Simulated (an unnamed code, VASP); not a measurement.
**Cross-check of MnO2 (1T-MnO2 bilayer, AA) between VASP and the unnamed code**

Wanted: the spread between two codes on one cell, functional and k mesh. The structure shown is the start of the unnamed-code relaxation below; VASP solves that cell, so the two are compared at the walk's first step.

Program: the unnamed code. Level of theory: plane waves, with VASP 6.6.1 beside it; PBE with D4. Results are calculated unless marked as measured.

### 1. The structure

The cell holds 6 atoms: 4 O and 2 Mn. Cell: a = 2.784 Å, b = 2.784 Å, c = 45.381 Å, α = 90.0°, β = 90.0°, γ = 120.0°. Vacuum lies along c.

### 2. The unnamed code: relaxation, PBE with D4

The unnamed code runs on its PAW soft_1 files.

The two programs are compared at the cell with which this relaxation starts, whose forces are those of its first step.

File input.yaml:

```yaml
crystal:
  lattice:
    - [2.783753, 0.0, 0.0]
    - [-1.3918765, 2.4108008159, 0.0]
    - [0.0, 0.0, 45.3814341717]
  atoms:
    - { symbol: O, position: [0.6666666667, 0.3333333333, 0.4208769588] }
    - { symbol: Mn, position: [0.0, 0.0, 0.4444627833], spin: 4.0 }
    - { symbol: O, position: [0.3333333333, 0.6666666667, 0.4680486079] }
    - { symbol: O, position: [0.6666666667, 0.3333333333, 0.5319513921] }
    - { symbol: Mn, position: [0.0, 0.0, 0.5555372167], spin: 4.0 }
    - { symbol: O, position: [0.3333333333, 0.6666666667, 0.5791230412] }
  periodic: [true, true, false]
magnetization:
  spin_polarized: true
kpoints:
  mp_grid: { grid: [12, 12, 1] }
hamiltonian:
  xc: pbe
  dispersion: d4
  pseudopotentials: { kind: paw, paw: { folder: soft_1 } }
scf:
  occupations: { method: fermi_dirac, width: 0.05 }
  convergence: { dr2_threshold: 1.0e-09 }
relax:
  f_tol: 0.004
  max_steps: 90
  cell: {}
output:
  write_potential: true
  write_density: true
  volumetric_format: npy
```

Launch:

```bash
$ dft run input.yaml --threads 4 --pin off --max-ram 6144MiB --backend cpu --events-out ev --progress --plain --runs-dir out
```

Numbers of over 12 decimals in the logs are rounded to 6 here.

What it wrote:

```text
Warning: relax.cell: scf.convergence.dr2_threshold = 1e-9 eV is looser than the 2.03250875679e-10 eV advised for a relaxation that steers and ends on the stress (1e-10 eV for each atom of the cell: 6, times the square of relax.cell.stress_2d_tol = 0.05 N/m over 17.2 Å (the atoms' height at the walk's start and 5 Å past either face), 2.910e-2 GPa, over a crystal's default 0.05). What an SCF threshold leaves in a stress goes as its square root, and in the free energy as the threshold itself, and one threshold admits the most on a small cell: [figures from the program's tests cut] Set scf.convergence.dr2_threshold to 2.03250875679e-10 eV or tighter. [rest of the remark cut]
Engine: dft, aarch64-unknown-linux-gnu
Pseudopotentials: kind: paw
Pseudopotential: O, paw, valence charge 6, recommended cutoff 420 eV (normal), soft_1/O.paw
Pseudopotential: Mn, paw, valence charge 15, recommended cutoff 420 eV (normal), soft_1/Mn.paw
Functional definition: PBE
  parameter kappa = 0.804
  parameter beta = 0.066725
  exchange = pbe_x(kappa = kappa, mu = beta*pi^2/3)
  correlation = pbe_c(beta = beta)
Crystal: 6 atoms, lattice volume = 304.558 Å³
Basis set: ecut = 420 eV, 6007 PW (Γ), exchange–correlation on 40×40×640 points (8 copies of the dense FFT grid, shifted against one another)
Bands: 38, of which v1, the nominal top of the filled ones, is band 27 counted from 1 (26 counted from 0)
Symmetry: 12 space group operations
Space group: P-3m1 (ITA 164), of the structure as read, at distance tolerance 6.7e-5 Å
Magnetic group: BNS 164.85 (UNI 1315), of the structure as read, at distance tolerance 6.7e-5 Å
k-points: 19 of 144
Non-local potential: O, projectors of the file, l = 0: 2, l = 1: 2, l = 2: 1
Non-local potential: Mn, projectors of the file, l = 0: 3, l = 1: 2, l = 2: 3, l = 3: 1
PAW form: soft (Blöchl's): semilocal exchange-correlation on the pseudo side does not see the compensation charge
PAW one-centre angular grid: O, 110 points (default); XC on 64 Gauss nodes
PAW one-centre angular grid: Mn, 590 points (default); XC on 64 Gauss nodes
Initial density: superposition of atomic densities (neutral atoms: chi_scale 0, normalization atom)
Starting moments: Σ|m| = 8 μB on 2 of 6 sites
Initial wavefunctions: pseudopotential atomic-orbital guess
Functional: x = pbe(κ = 0.804, μ = 0.219515), c = pbe(β = 0.066725)
SCF iter   1: F=—  HF=-10073.605225 eV  |F-HF|=—  |Δ(HF+E_count)|=         —  Δρ=6.21e-2 (↑6.21e-2 ↓4.10e-2)  dr2=2.69e1  dr2_m=1.48e0  M=6.000 μB ∫|m|=6.523 μB  β_m=0.30  ethr=3.10e-3  ⟨swp⟩=16.2  Hψ=10654  notcnv=0
Mixer restart at iter 1: flushing history
preconditioner: auto → Resta (q_TF=auto, 2.045 Å⁻¹)  ε∞=1.9  [insulator: Δε(μ)=1.902 eV  Ē_g=13.496 eV  σ=0.050 eV  W_gap=1.00  n_scr=28 (ndim 8)  ℏωp=13.1 eV  f_vac=0.773  D(μ)=0.00/eV (n_scr^D=0)  ε∞_Penn≈1.9  vacuum switching on, ρ_ref=1.3e-2 e/Å³]
spin=Collinear: Resta preconditioning applied to the charge; magnetization (m = ρ↑ − ρ↓) channel mixes plain (no charge-response kernel on spin).
SCF iter   2: F=—  HF=-10066.281395 eV  |F-HF|=—  |Δ(HF+E_count)|=    7.32e0  Δρ=1.67e-2 (↑1.46e-2 ↓1.67e-2)  dr2=7.65e-1  dr2_m=2.96e-1  M=6.000 μB ∫|m|=6.744 μB  β_m=0.30  ethr=3.10e-3  ⟨swp⟩=5.0  Hψ=4406  notcnv=0  defer=110
SCF iter   3: F=—  HF=-10066.883761 eV  |F-HF|=—  |Δ(HF+E_count)|=   6.02e-1  Δρ=1.24e-2 (↑1.07e-2 ↓1.24e-2)  dr2=3.21e-1  dr2_m=2.11e-1  M=6.000 μB ∫|m|=6.580 μB  β_m=0.62  ethr=1.42e-3  ⟨swp⟩=3.8  Hψ=3472  notcnv=0  defer=119
SCF iter   4: F=—  HF=-10067.815243 eV  |F-HF|=—  |Δ(HF+E_count)|=   9.31e-1  Δρ=5.68e-3 (↑2.69e-3 ↓5.68e-3)  dr2=5.47e-2  dr2_m=4.54e-2  M=6.000 μB ∫|m|=6.192 μB  β_m=0.80  ethr=5.94e-4  ⟨swp⟩=4.2  Hψ=3585  notcnv=0  defer=121
SCF iter   5: F=—  HF=-10067.916823 eV  |F-HF|=—  |Δ(HF+E_count)|=         —  Δρ=4.57e-3 (↑4.57e-3 ↓3.15e-3)  dr2=1.81e-1  dr2_m=2.17e-2  M=6.000 μB ∫|m|=6.061 μB  β_m=0.80  ethr=1.01e-4  ⟨swp⟩=3.8  Hψ=3837  notcnv=0  defer=136
SCF iter   6: F=—  HF=-10068.191898 eV  |F-HF|=—  |Δ(HF+E_count)|=   2.75e-1  Δρ=1.20e-2 (↑1.20e-2 ↓9.81e-3)  dr2=3.37e0  dr2_m=5.44e-3  M=6.000 μB ∫|m|=6.071 μB  β_m=0.22  ethr=1.01e-4  ⟨swp⟩=4.1  Hψ=3678  notcnv=0  defer=143  recentre
SCF iter   7: F=—  HF=-10067.906454 eV  |F-HF|=—  |Δ(HF+E_count)|=   2.85e-1  Δρ=3.21e-3 (↑3.21e-3 ↓2.13e-3)  dr2=4.49e-2  dr2_m=1.36e-2  M=6.000 μB ∫|m|=6.057 μB  β_m=0.34  ethr=1.01e-4  ⟨swp⟩=3.8  Hψ=3586  notcnv=0  defer=150
[...]
iter 7 met the thresholds in force, and the SCF goes on: an eigenvalue changes by 7.64 meV, over its tolerance of 0.05 meV (output.eigenvalues, Limitations)
SCF iter   7: F=-10068.287183 eV  HF=-10068.287183 eV  |F-HF|=4.80e-8  |Δ(HF+E_count)|=   2.30e-7  Δρ=2.28e-7 (↑2.28e-7 ↓1.56e-7)  dr2=4.44e-10  dr2_m=4.21e-12  M=6.000 μB ∫|m|=6.081 μB  β_m=0.85  ethr=1.00e-12  ⟨swp⟩=17.5  Hψ=11437  notcnv=0
iter 8 met the thresholds in force, and the SCF goes on: an eigenvalue changes by 0.45 meV, over its tolerance of 0.05 meV (output.eigenvalues, Limitations)
SCF iter   8: F=-10068.287183 eV  HF=-10068.287183 eV  |F-HF|=6.15e-10  |Δ(HF+E_count)|=   4.81e-8  Δρ=7.12e-8 (↑3.74e-8 ↓7.12e-8)  dr2=4.17e-11  dr2_m=1.06e-12  M=6.000 μB ∫|m|=6.081 μB  β_m=1.00  ethr=1.00e-12  ⟨swp⟩=10.9  Hψ=9081  notcnv=0
Mixer restart at iter 8: flushing history
SCF iter   9: F=-10068.287183 eV  HF=-10068.287183 eV  |F-HF|=1.75e-10  |Δ(HF+E_count)|=  5.20e-10  Δρ=4.18e-8 (↑4.18e-8 ↓2.51e-8)  dr2=1.83e-11  dr2_m=2.87e-13  M=6.000 μB ∫|m|=6.081 μB  ethr=1.00e-12  ⟨swp⟩=9.8  Hψ=8670  notcnv=0
SCF 10 converged in 9 iterations: F = -10068.287183 eV  dr2 = 1.83e-11
relax step  10: F+E_penalty+E_count = -10068.28718297 eV  Δ(F+E_penalty+E_count) = -8.649e-4 eV  max|allowed force component| = 1.428e-4 eV/Å  Δτ_max = 0.0000 Å  P = +0.009 N/m  Ω = 322.878 Å³  fix = [c, alpha, beta]  reactions: c +0.000 N/m  stress off target by 8.56e-3 N/m on what of the cell is left free  SCF on the basis re-selected at this cell (its energy is not comparable with the rows above)  (9 SCF iters)
basis re-selected at this cell: Δ(F+E_penalty+E_count) = -8.649e-4 eV, ΔP = +0.008 N/m vs the last step (what re-selecting the basis moved, of the pressure what is left beyond the Pulay correction that the steps carried, after the strain that the cell walked since its last selection, with what the two solves' SCF thresholds leave and, on support functions, any second-order correction that the steps lacked; it is no m [...]
WARN: The output density's exchange-correlation potential varies sharply where the density is thin. Do not read a vacuum level from v_tot or v_xc, or from such a field of the output density. On a cell that repeats whose density bears no net charge and no dipole along the vacuum's axis use v_es (v_loc + v_h of the components); under efield.dipole_correction with no amplitude use v_es + v_field, which holds any externa [...]
SCF converged after 9 iterations
an eigenvalue changed by more than its tolerance at an iteration that met the thresholds in force, so the SCF went on 2 times, its first undamped step at iteration 8: the last check found none over its tolerance
Magnetization: 6.0000 μB (30.0000 up, 24.0000 down)
Absolute magnetization: 6.0833 μB (∫|ρ↑−ρ↓|, with the PAW one-centre terms)
Spin contamination: 0.0698 ħ² per cell (⟨S²⟩ above its minimum at these occupations)
Per-site moments (μB) at R_I (Å): [(0.046759, 0.788702), (2.504210, 0.788112), (0.046904, 0.788112), (0.046904, 0.788112), (2.504210, 0.788112), (0.046759, 0.788702)]
Free energy (F): -10068.287183 eV
Harris-Foulkes:  -10068.287183 eV  (|F-HF|=1.75e-10)
Internal energy: -10068.287178 eV  (E = F + TS)
E sigma→0 (E₀):  -10068.287180 eV
Entropy (-TS):   -0.000005 eV (-0.001 meV/atom)
Fermi energy:    -7.074427 eV
--- Per-component energies (eV) ---
  E_band       = -1555.290876
  E_kinetic    = 1302.888126
  E_local      = -325471.085586  (includes V_loc(G=0)·N_el)
  E_nonlocal   = 1104.757304
  E_hartree    = 161498.289486
  E_xc         = -504.163582
  E_vxc        = -643.746862  (∫ρ·V_xc dr)
  E_paw        = -3289.896827  (= ΣΔE_a)
  E_vpaw       = -844.685094  (= ΣTr[D̂ρ^β])
  E_aug_tail   = 0.003202  (compensation charges beyond the density's cutoff)
  E_ewald      = 155291.829545
  E_disp       = -0.908847  (pairwise vdW)
  E_smearing   = -0.000005  (= −TS)
  E_closure    = 0.000000  (closes the sum)
  Σ components = -10068.287183   (vs F -10068.287183, Δ=0.00e0)
--- Forces (eV/Å), atoms counted from 1 ---
  atom   1  O      0.00000000     0.00000000     0.00007528
  atom   2  Mn    -0.00000000    -0.00000000     0.00014279
  atom   3  O     -0.00000000    -0.00000000    -0.00002708
  atom   4  O      0.00000000     0.00000000     0.00002708
  atom   5  Mn    -0.00000000     0.00000000    -0.00014279
  atom   6  O     -0.00000000    -0.00000000    -0.00007528
  max |Σ_I F_I| component: 1.86e-17 eV/Å
--- 2D stress c σ (N/m, compression-positive) ---
        0.008558       0.000000       0.000000
        0.000000       0.008558      -0.000000
        0.000000      -0.000000       0.000000
  P = ½ c Tr σ = 0.0086 N/m
--- Band table (eV; the first three rows and the last of 38) ---
  k-point 0 ↑: bands = [... 23 lower, -8.9730, -8.9298, -8.9298, -8.9040, -8.9040, -7.8109, -7.6343, -4.6343, ... 7 higher]
  k-point 1 ↑: bands = [... 23 lower, -8.9923, -8.9652, -8.8084, -8.7334, -8.7125, -7.7785, -7.5844, -4.8553, ... 7 higher]
  k-point 2 ↑: bands = [... 23 lower, -9.0750, -8.9106, -8.5414, -8.4835, -8.4623, -7.8013, -7.5993, -5.3841, ... 7 higher]
  k-point 18 ↓: bands = [... 23 lower, -10.1501, -6.2869, -6.2486, -5.4758, -5.4758, -5.4635, -5.4635, -4.0205, ... 7 higher]
  the weakly bound empty levels are not read free of the cell's end (no_gap_told)
--- Relaxed structure (8 steps of the walk, 8 accepted, 2 SCFs on fresh bases) ---
  F+E_penalty+E_count = -10068.28718297 eV   max|allowed force component| = 1.428e-4 eV/Å   (the final SCF, on the basis selected at the relaxed cell)
  cell:  # Å, volume = 322.8779 Å³
    - [2.866254, 0.0, 0]
    - [-1.433127, 2.482249, 0]
    - [0, 0, 45.3814341717]
  atoms:
    - { symbol: O, position: [0.666667, 0.333333, 0.428729] }
    - { symbol: Mn, position: [1.870759795630169e-18, 3.741519591259837e-18, 0.449834] }
    - { symbol: O, position: [0.333333, 0.666667, 0.470875] }
    - { symbol: O, position: [0.666667, 0.333333, 0.529125] }
    - { symbol: Mn, position: [-1.870759795629668e-18, -3.741519591259838e-18, 0.550166] }
    - { symbol: O, position: [0.333333, 0.666667, 0.571271] }
```

It took 2.1 min on 4 threads of Arm Neoverse V1, shared host; peak memory 0.93 GiB.

(Part 1 of 2 ends here.)

[Lines on the potential files, build, host, timing and source positions are cut from VASP's logs without a mark.]

[Logs are printed without paths, hosts, clocks, repeated set-up lines and the standing remarks that a program may print on its own settings, such as how far it seeks lower states.]

[Hosts, paths, dates, database ids (printed as entryN), source tags and the programs' standing remarks are cut or masked in the printed files.]

[VASP runs that did not converge can be left out without a line of their own.]
